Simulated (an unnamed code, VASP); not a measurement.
# Cross-check of TeMoS (2H-MoSTe, 1 layer) between VASP and the unnamed code

Wanted: the spread between two codes on one cell, functional and k mesh. Of the first pair: The structure shown is the start of the unnamed-code relaxation below; VASP solves that cell, so the two are compared at the walk's first step.

Calculated with the unnamed code; plane waves, with VASP 6.6.1 beside it; PBE.

### Step 1. The structure

The cell holds 3 atoms: 1 Te, 1 Mo and 1 S. Its edges and angles: a = 3.365 Å, b = 3.365 Å, c = 25.499 Å, α = 90.0°, β = 90.0°, γ = 120.0°. Vacuum lies along c.

### Step 2. The unnamed code: relaxation, PBE

The unnamed code runs on its default PAW (the set named soft_2) files.

The two programs are compared at the cell with which this relaxation starts, whose forces are those of its first step.

The input, input.yaml:

```yaml
crystal:
  lattice:
    - [3.365, 0.0, 0.0]
    - [-1.6825, 2.9141754837, 0.0]
    - [0.0, 0.0, 25.4993515543]
  atoms:
    - { symbol: Te, position: [0.3333333333, 0.6666666667, 0.4313835188] }
    - { symbol: Mo, position: [0.0, 0.0, 0.5096931347] }
    - { symbol: S, position: [0.3333333333, 0.6666666667, 0.5686164812] }
kpoints:
  mp_grid: { grid: [12, 12, 1] }
hamiltonian:
  xc: pbe
scf:
  occupations: { method: fermi_dirac, width: 0.05 }
  convergence: { dr2_threshold: 1.0e-08 }
efield:
  axis: 3
  dipole_correction: true
  ramp_position: 0.97
  ramp_width: 0.04
relax:
  f_tol: 0.01
  cell: { fix: [c, alpha, beta] }
output:
  write_potential: true
  write_density: true
  volumetric_format: npy
```

Command:

```
$ dft run input.yaml --threads 4 --pin off --max-ram 8192MiB --backend cpu --events-out ev --progress --plain --runs-dir out
```

Numbers of over 12 decimals in the logs are rounded to 6 here.

What it wrote:

```text
Warning: relax.cell: scf.convergence.dr2_threshold = 1e-8 eV is looser than the 3e-10 eV advised for a relaxation that steers and ends on the stress (1e-10 eV for each atom of the cell: 3). What an SCF threshold leaves in a stress goes as its square root, and in the free energy as the threshold itself, and one threshold admits the most on a small cell: [figures from the program's tests cut] Set scf.convergence.dr2_threshold to 3e-10 eV or tighter. The threshold is an SCF's pass mark: one that does not reach it within its budget of iterations ends unconverged, or closes short of it on a stop that the run arms, and scf.convergence.dr2_threshold's page says what that costs each kind of run
Engine: dft, aarch64-unknown-linux-gnu
Pseudopotentials: kind: paw
Pseudopotential: Te, paw, valence charge 16, recommended cutoff 420 eV (normal), Te.paw
Pseudopotential: Mo, paw, valence charge 14, recommended cutoff 420 eV (normal), Mo.paw
Pseudopotential: S, paw, valence charge 6, recommended cutoff 420 eV (normal), S.paw
Functional definition: PBE
  parameter kappa = 0.804
  parameter beta = 0.066725
  exchange = pbe_x(kappa = kappa, mu = beta*pi^2/3)
  correlation = pbe_c(beta = beta)
Crystal: 3 atoms, lattice volume = 250.052 Å³
Basis set: ecut = 420 eV, 4897 PW (Γ), exchange–correlation on 48×48×360 points (8 copies of the dense FFT grid, shifted against one another)
Bands: 22, of which v1, the nominal top of the filled ones, is band 18 counted from 1 (17 counted from 0)
Symmetry: 6 space group operations
Space group: P3m1 (ITA 156), of the structure as read, at distance tolerance 6.3e-5 Å
k-points: 19 of 144 (time reversal used)
Non-local potential: Te, projectors of the file, l = 0: 2, l = 1: 2, l = 2: 2, l = 3: 2
Non-local potential: Mo, projectors of the file, l = 0: 3, l = 1: 2, l = 2: 2, l = 3: 1
Non-local potential: S, projectors of the file, l = 0: 2, l = 1: 2, l = 2: 2
PAW form: soft (Blöchl's): semilocal exchange-correlation on the pseudo side does not see the compensation charge
PAW one-centre angular grid: Te, 590 points (default); XC on 64 Gauss nodes
PAW one-centre angular grid: Mo, 590 points (default); XC on 64 Gauss nodes
PAW one-centre angular grid: S, 110 points (default); XC on 64 Gauss nodes
Initial density: superposition of atomic densities (neutral atoms: chi_scale 0, normalization atom), corrected by the library's trained network
Initial wavefunctions: pseudopotential atomic-orbital guess
Functional: x = pbe(κ = 0.804, μ = 0.219515), c = pbe(β = 0.066725)
SCF iter   1: F=—  HF=-12839.508612 eV  |F-HF|=—  |Δ(HF+E_count)|=         —  Δρ=3.07e-3  dr2=4.00e-2  ethr=1.77e-3  p=-0.076 e·Å  D=-5.52e-2 V/Å  ΔV_dip=1.41 eV  dr2_dipole=2.96e-3  V_vac-E_F(+/−)=5.41/4.00 eV  ⟨swp⟩=10.2  Hψ=2502  notcnv=0
efield: sawtooth ramp at fractional position 0.9700 (set: `efield.ramp_position`, or a place that a band, a saddle search or an elastic batch's reference lends), width 0.0400; the density the first Hamiltonian is built on has a dipole p = -0.076 e·Å; the dipole correction subtracts the counter field D = -5.52e-2 V/Å, which shifts the + side's vacuum level by +1.41 eV against the − side's; the planar-averaged density in the ramp window peaks in size at 7.5e-6 e/Å³
preconditioner: auto → none  [insulator: Δε(μ)=0.968 eV  Ē_g=7.107 eV  σ=0.050 eV  W_gap=1.00  n_scr=16 (ndim 8)  ℏωp=10.0 eV  f_vac=0.711  D(μ)=0.00/eV (n_scr^D=0)  ε∞_Penn≈3.0]
SCF iter   2: F=—  HF=-12839.586814 eV  |F-HF|=—  |Δ(HF+E_count)|=   7.82e-2  Δρ=5.70e-3  dr2=9.06e-1  ethr=1.11e-4  p=-0.031 e·Å  D=-2.25e-2 V/Å  ΔV_dip=0.57 eV  dr2_dipole=1.83e-1  V_vac-E_F(+/−)=5.14/4.56 eV  ⟨swp⟩=4.3  Hψ=1210  notcnv=0
SCF iter   3: F=—  HF=-12839.512980 eV  |F-HF|=—  |Δ(HF+E_count)|=   7.38e-2  Δρ=1.52e-3  dr2=3.22e-2  ethr=1.11e-4  p=-0.092 e·Å  D=-6.66e-2 V/Å  ΔV_dip=1.70 eV  dr2_dipole=6.69e-3  V_vac-E_F(+/−)=5.49/3.79 eV  ⟨swp⟩=4.2  Hψ=977  notcnv=0
SCF iter   4: F=—  HF=-12839.511736 eV  |F-HF|=—  |Δ(HF+E_count)|=   1.24e-3  Δρ=7.17e-4  dr2=1.42e-3  ethr=8.93e-5  p=-0.082 e·Å  D=-5.91e-2 V/Å  ΔV_dip=1.51 eV  dr2_dipole=1.61e-7  V_vac-E_F(+/−)=5.40/3.89 eV  ⟨swp⟩=1.5  Hψ=588  notcnv=0
SCF iter   5: F=—  HF=-12839.512429 eV  |F-HF|=—  |Δ(HF+E_count)|=   6.93e-4  Δρ=6.14e-4  dr2=3.02e-3  ethr=3.95e-6  p=-0.085 e·Å  D=-6.14e-2 V/Å  ΔV_dip=1.57 eV  dr2_dipole=5.11e-5  V_vac-E_F(+/−)=5.46/3.89 eV  ⟨swp⟩=2.4  Hψ=568  notcnv=0
SCF iter   6: F=—  HF=-12839.512167 eV  |F-HF|=—  |Δ(HF+E_count)|=   2.62e-4  Δρ=1.14e-4  dr2=1.86e-5  ethr=3.95e-6  p=-0.084 e·Å  D=-6.06e-2 V/Å  ΔV_dip=1.55 eV  dr2_dipole=4.06e-7  V_vac-E_F(+/−)=5.42/3.87 eV  ⟨swp⟩=2.0  Hψ=530  notcnv=0
[...]
SCF 5 converged in 7 iterations: F = -12839.569626 eV  dr2 = 1.65e-9
relax step   5: F+E_penalty+E_count = -12839.56962566 eV  Δ(F+E_penalty+E_count) = -5.562e-5 eV  max|allowed force component| = 2.302e-3 eV/Å  Δτ_max = 0.0017 Å  P = -0.001 GPa  Ω = 250.373 Å³  energy of the carried Pulay correction = -1.295e-5 eV  fix = [c, alpha, beta]  reactions: c -0.001 GPa  (7 SCF iters, accepted)
Initial wavefunctions: pseudopotential atomic-orbital guess (no wavefunctions were taken with the density)
iter 1 solved again at ethr=3.28e-7 eV; its pass at ethr=3.10e-3 eV (dr2=1.18e-4 eV) is discarded
SCF iter   1: F=—  HF=-12839.569441 eV  |F-HF|=—  |Δ(HF+E_count)|=         —  Δρ=1.94e-5  dr2=2.40e-8  ethr=3.28e-7  p=-0.080 e·Å  D=-5.79e-2 V/Å  ΔV_dip=1.48 eV  dr2_dipole=7.06e-10  V_vac-E_F(+/−)=5.35/3.87 eV  ⟨swp⟩=4.2  Hψ=3919  notcnv=0
efield: sawtooth ramp at fractional position 0.9700 (set: `efield.ramp_position`, or a place that a band, a saddle search or an elastic batch's reference lends), width 0.0400; the density the first Hamiltonian is built on has a dipole p = -0.080 e·Å; the dipole correction subtracts the counter field D = -5.79e-2 V/Å, which shifts the + side's vacuum level by +1.48 eV against the − side's; the planar-averaged density in the ramp window peaks in size at 4.2e-6 e/Å³
eigensolver tolerance schedule: the retry pair's looser diagonalisation over-reported the residual by 4911.32 of it (diagonalisation noise at 1.08 of the residual, at the tolerance the schedule requests for it); recorded, not acted on — ethr = c·dr2/N_el stays at c = 1.0e-1
preconditioner: auto → none  [insulator: Δε(μ)=1.001 eV  Ē_g=7.283 eV  σ=0.050 eV  W_gap=1.00  n_scr=16 (ndim 8)  ℏωp=10.0 eV  f_vac=0.716  D(μ)=0.00/eV (n_scr^D=0)  ε∞_Penn≈2.9]
SCF iter   2: F=—  HF=-12839.569546 eV  |F-HF|=—  |Δ(HF+E_count)|=   1.05e-4  Δρ=9.76e-6  dr2=6.56e-8  ethr=6.67e-11  p=-0.080 e·Å  D=-5.79e-2 V/Å  ΔV_dip=1.48 eV  dr2_dipole=1.39e-8  V_vac-E_F(+/−)=5.35/3.87 eV  ⟨swp⟩=3.8  Hψ=1126  notcnv=0
SCF iter   3: F=—  HF=-12839.569578 eV  |F-HF|=—  |Δ(HF+E_count)|=   3.19e-5  Δρ=7.62e-6  dr2=2.81e-7  ethr=6.67e-11  p=-0.080 e·Å  D=-5.78e-2 V/Å  ΔV_dip=1.47 eV  dr2_dipole=6.11e-8  V_vac-E_F(+/−)=5.35/3.87 eV  ⟨swp⟩=3.5  Hψ=705  notcnv=0  recentre
SCF iter   4: F=—  HF=-12839.569623 eV  |F-HF|=—  |Δ(HF+E_count)|=   4.45e-5  Δρ=2.90e-6  dr2=2.99e-8  ethr=6.67e-11  p=-0.080 e·Å  D=-5.79e-2 V/Å  ΔV_dip=1.48 eV  dr2_dipole=1.42e-9  V_vac-E_F(+/−)=5.35/3.87 eV  ⟨swp⟩=3.2  Hψ=648  notcnv=0
SCF iter   5: F=-12839.569636 eV  HF=-12839.569632 eV  |F-HF|=3.50e-6  |Δ(HF+E_count)|=   9.64e-6  Δρ=9.89e-7  dr2=3.53e-10  ethr=2.78e-11  p=-0.080 e·Å  D=-5.79e-2 V/Å  ΔV_dip=1.48 eV  dr2_dipole=6.96e-12  V_vac-E_F(+/−)=5.35/3.87 eV  ⟨swp⟩=9.7  Hψ=2980  notcnv=0
SCF 6 converged in 5 iterations: F = -12839.569636 eV  dr2 = 3.53e-10
relax step   6: F+E_penalty+E_count = -12839.56963565 eV  Δ(F+E_penalty+E_count) = -9.991e-6 eV  max|allowed force component| = 2.313e-3 eV/Å  Δτ_max = 0.0000 Å  P = -0.000 GPa  Ω = 250.373 Å³  fix = [c, alpha, beta]  reactions: c -0.001 GPa  stress off target by 2.50e-4 GPa on what of the cell is left free  SCF on the basis re-selected at this cell (its energy is not comparable with the rows above)  (5 SCF iters)
basis re-selected at this cell: Δ(F+E_penalty+E_count) = -9.991e-6 eV, ΔP = +0.000 GPa vs the last step (what re-selecting the basis moved, of the pressure what is left beyond the Pulay correction that the steps carried, after the strain that the cell walked since its last selection, with what the two solves' SCF thresholds leave and, on support functions, any second-order correction that the steps lacked; it is no m [...]
WARN: The input density's exchange-correlation potential varies sharply where the density is thin. Do not read a vacuum level from v_tot or v_xc, or from such a field of the output density. On a cell that repeats whose density bears no net charge and no dipole along the vacuum's axis use v_es (v_loc + v_h of the components); under efield.dipole_correction with no amplitude use v_es + v_field, which holds any external [...]
SCF converged after 5 iterations
Free energy (F): -12839.569636 eV
Harris-Foulkes:  -12839.569632 eV  (|F-HF|=3.50e-6)
Internal energy: -12839.569633 eV  (E = F + TS)
E sigma→0 (E₀):  -12839.569634 eV
Entropy (-TS):   -0.000003 eV (-0.001 meV/atom)
Fermi energy:    -0.280562 eV
Dipole field:    D = -0.057865 V/Å  (p = -0.080064 e·Å, saw-weighted, corrected)
Work function:   Φ+ = 5.3478 eV   Φ− = 3.8723 eV
Levels:          The Fermi level and band energies are counted from a zero that moves with the ramp; work functions are not
--- Per-component energies (eV) ---
  E_band       = -818.308659
  E_kinetic    = 728.677802
  E_local      = -35851.112486  (includes V_loc(G=0)·N_el)
  E_nonlocal   = -138.678717
  E_hartree    = 17696.456230
  E_xc         = -404.993592
  E_vxc        = -420.753314  (∫ρ·V_xc dr)
  E_paw        = -8464.140124  (= ΣΔE_a)
  E_vpaw       = -529.112768  (= ΣTr[D̂ρ^β])
  E_aug_tail   = -0.000134  (compensation charges beyond the density's cutoff)
  E_efield     = 0.002316  (sawtooth field / dipole correction)
  E_vefield    = -0.244247  (∫n·V_field dr)
  E_ewald      = 13594.219071
  E_smearing   = -0.000003  (= −TS)
  E_closure    = 0.000000  (closes the sum)
  Σ components = -12839.569636   (vs F -12839.569636, Δ=0.00e0)
--- Forces (eV/Å), atoms counted from 1 ---
  atom   1  Te     0.00000000     0.00000000     0.00125019
  atom   2  Mo     0.00000000    -0.00000000    -0.00231219
  atom   3  S     -0.00000000     0.00000000     0.00106381
  max |Σ_I F_I| component: 1.81e-6 eV/Å
--- Stress (GPa, compression-positive) ---
       -0.000250       0.000000       0.000000
        0.000000      -0.000250      -0.000000
        0.000000      -0.000000      -0.000540
  P = ⅓ Tr σ = -0.0003 GPa (-0.003 kbar)
--- Band table (eV; the first three rows and the last of 19) ---
  k-point 0: bands = [... 14 lower, -3.3199, -1.8428, -1.8428, -0.7826, 1.6615, 1.6615, 2.6929, 2.6929]
  k-point 1: bands = [... 14 lower, -3.2067, -1.9814, -1.9271, -0.8184, 1.5292, 1.7160, 2.0756, 2.5622]
  k-point 2: bands = [... 14 lower, -3.3183, -2.3282, -2.0585, -1.0393, 1.0259, 1.5333, 1.6277, 2.4723]
  k-point 18: bands = [... 14 lower, -4.2699, -3.9491, -2.8987, -1.1833, 0.2188, 1.2934, 1.9491, 3.2393]
--- Relaxed structure (5 steps of the walk, 4 accepted, 1 SCFs on fresh bases) ---
  F+E_penalty+E_count = -12839.56963565 eV   max|allowed force component| = 2.313e-3 eV/Å   (the final SCF, on the basis selected at the relaxed cell)
  cell:  # Å, volume = 250.3729 Å³
    - [3.367160, 0, 0]
    - [-1.683580, 2.916046, 0]
    - [0, 0, 25.4993515543]
  atoms:
    - { symbol: Te, position: [0.333333, 0.666667, 0.434213] }
    - { symbol: Mo, position: [0, -3.7007434155248937e-17, 0.508879] }
    - { symbol: S, position: [0.333333, 0.666667, 0.566601] }
```

It took 26 s on 4 threads of Arm Neoverse N1, shared host; peak memory 0.57 GiB.

### Step 3. VASP: single point, PBE, start cell, pair 1

The same cell, functional, mesh and smearing now go to VASP, with its own data sets.

Lines of VASP's logs that name or quote its potential files are left out.

The input, INCAR:

```
SYSTEM = TeMoS
PREC = Accurate
ENCUT = 400
EDIFF = 1E-06
NELM = 120
ISMEAR = -1
SIGMA = 0.05
LREAL = .FALSE.
ALGO = Normal
GGA = PE
NBANDS = 19
LASPH = .TRUE.
LORBIT = 11
LWAVE = .FALSE.
LCHARG = .FALSE.
ISIF = 2
LDIPOL = .TRUE.
IDIPOL = 3
DIPOL = 0.5 0.5 0.503
LVHAR = .TRUE.
GGA_COMPAT = .FALSE.
EFERMI = MIDGAP
NELMDL = -8
```

The input, POSCAR:

```
TeMoS
1.0
    3.3650000000      0.0000000000      0.0000000000
   -1.6825000000      2.9141750000      0.0000000000
    0.0000000000      0.0000000000     25.4993520000
Te Mo S
1 1 1
Direct
    0.3333334477      0.6666668954      0.4313835112
    0.0000000000      0.0000000000      0.5096931091
    0.3333334477      0.6666668954      0.5686164888
```

The input, KPOINTS:

```
Automatic mesh
0
Gamma
12 12 1
0 0 0
```

Potentials, in the order of the species: Te, Mo_sv and S (PBE family, release 64).

Command:

```
$ mpirun -np 1 vasp_std
```

What it wrote:

```text
[banner, memory and clock lines left out]
running    1 mpi-ranks, on    1 nodes
 distrk:  each k-point on    1 cores,    1 groups
 distr:  one band on    1 cores,    1 groups

 POSCAR found type information on POSCAR TeMoS
 POSCAR found :  3 types and       3 ions
 LDA part: xc-table for (Slater+PW92), standard interpolation
 POSCAR, INCAR and KPOINTS ok, starting setup
 FFT: planning ... GRIDC
 FFT: planning ... GRID_SOFT
 FFT: planning ... GRID
 WAVECAR not read
 entering main loop
       N       E                     dE             d eps       ncg     rms          rms(c)
DAV:   1     0.116381243567E+03    0.11638E+03   -0.11746E+04  1026   0.845E+02
DAV:   2    -0.111309952230E+02   -0.12751E+03   -0.12536E+03  1016   0.189E+02
DAV:   3    -0.207603600830E+02   -0.96294E+01   -0.95689E+01  1019   0.467E+01
DAV:   4    -0.209341303804E+02   -0.17377E+00   -0.17336E+00  1057   0.651E+00
DAV:   5    -0.209356043386E+02   -0.14740E-02   -0.14737E-02   961   0.602E-01
DAV:   6    -0.209356449073E+02   -0.40569E-04   -0.40568E-04  1084   0.827E-02
DAV:   7    -0.209356452406E+02   -0.33330E-06   -0.33330E-06   978   0.724E-03
DAV:   8    -0.209356452479E+02   -0.72637E-08   -0.70489E-08   774   0.969E-04    0.171E+01
DAV:   9    -0.200086967795E+02    0.92695E+00   -0.90457E+00   865   0.181E+01    0.759E+00
DAV:  10    -0.199298818559E+02    0.78815E-01   -0.57127E+00   839   0.122E+01    0.471E+00
DAV:  11    -0.197094982498E+02    0.22038E+00   -0.22737E+00   805   0.746E+00    0.183E+00
DAV:  12    -0.196784281951E+02    0.31070E-01   -0.20587E-01   845   0.231E+00    0.700E-01
DAV:  13    -0.196784082001E+02    0.19995E-04   -0.18678E-02   807   0.825E-01    0.631E-01
DAV:  14    -0.196765242694E+02    0.18839E-02   -0.68442E-03   935   0.476E-01    0.139E-01
[...]
DAV:  21    -0.196763401663E+02   -0.62251E-04   -0.91222E-06   910   0.141E-02    0.267E-02
DAV:  22    -0.196763517401E+02   -0.11574E-04   -0.15978E-06   731   0.633E-03    0.188E-02
DAV:  23    -0.196763842185E+02   -0.32478E-04   -0.22857E-06   822   0.640E-03    0.293E-03
DAV:  24    -0.196764018719E+02   -0.17653E-04   -0.35266E-07   645   0.267E-03    0.303E-03
DAV:  25    -0.196764166476E+02   -0.14776E-04   -0.25646E-07   656   0.194E-03    0.364E-03
DAV:  26    -0.196764213647E+02   -0.47171E-05   -0.15455E-07   647   0.148E-03    0.160E-03
DAV:  27    -0.196764232931E+02   -0.19284E-05   -0.46938E-08   499   0.895E-04    0.106E-03
DAV:  28    -0.196764236242E+02   -0.33104E-06   -0.83240E-09   493   0.509E-04
   1 F= -.19676424E+02 E0= -.19676421E+02  d E =-.578197E-05
```

(Part 1 of 2 ends here.)

[Lines on the potential files, build, host, timing and source positions are cut from VASP's logs without a mark.]

[Logs are printed without paths, hosts, clocks, repeated set-up lines and the standing remarks that a program may print on its own settings, such as how far it seeks lower states.]

[Hosts, paths, dates, database ids (printed as entryN), source tags and the programs' standing remarks are cut or masked in the printed files.]

[VASP runs that did not converge can be left out without a line of their own.]
